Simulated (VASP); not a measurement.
The input files of a VASP run:

**INCAR**
```
SYSTEM  =  Sr
LREAL  =  F   # projection in real space or not
ISMEAR  =  0
LASPH  =  T   # aspherical one-centre terms
ISIF  =  2
PREC  =  Accurate
LMAXMIX  =  4   # l cut-off of mixed one-centre charges
LWAVE  =  F
GGA  =  PE   # PBE
EDIFF  =  1E-7   # SCF stop (eV)
LCHARG  =  F
NELM  =  100
ALGO  =  Normal
SIGMA  =  0.05
ENCUT  =  480   # plane-wave cut-off (eV)
```

**KPOINTS**
```
Automatic mesh
0
Gamma
8 8 8
0 0 0
```

POSCAR:
```
Sr
3.0995050
  0.0000000000   1.0000000329   0.9708738183
  1.0000000329   0.0000000000   0.9708738183
  1.0000000329   1.0000000329   0.0000000000
Sr
1
Cartesian
  0.0000000000   0.0000000000   0.0000000000
```

POTCAR, in this order: Sr_sv (PBE.64 set). Program: vasp_std.

Question: Write an equivalent input for the unnamed code.

Answer: One equivalent input (not run):
Unnamed-code input:
```yaml
crystal:
  lattice:
    - [0.0000000, 3.0995051, 3.0092283]
    - [3.0995051, 0.0000000, 3.0092283]
    - [3.0995051, 3.0995051, 0.0000000]
  atoms:
    - { symbol: Sr, position: [0.0000000, 0.0000000, 0.0000000] }
kpoints:
  mp_grid: { grid: [8, 8, 8] }
hamiltonian:
  xc: pbe
  pseudopotentials: { kind: paw }
scf:
  occupations: { method: gaussian, width: 0.05 }
  max_iter: 100
output: { forces: true, stress: true, eigenvalues: true }
```
The two are equivalent in intent, not identical: each code has its own PAW files, so the cut-off isn't converted (ENCUT is set for VASP's; basis.ecutwfc is left out, and the unnamed code then takes the one that its files recommend); the unnamed code stops its SCF on the density residual and VASP on the energy change (EDIFF).

The compound is Sr in the fcc structure. This cell was strained or had an atom moved on purpose.
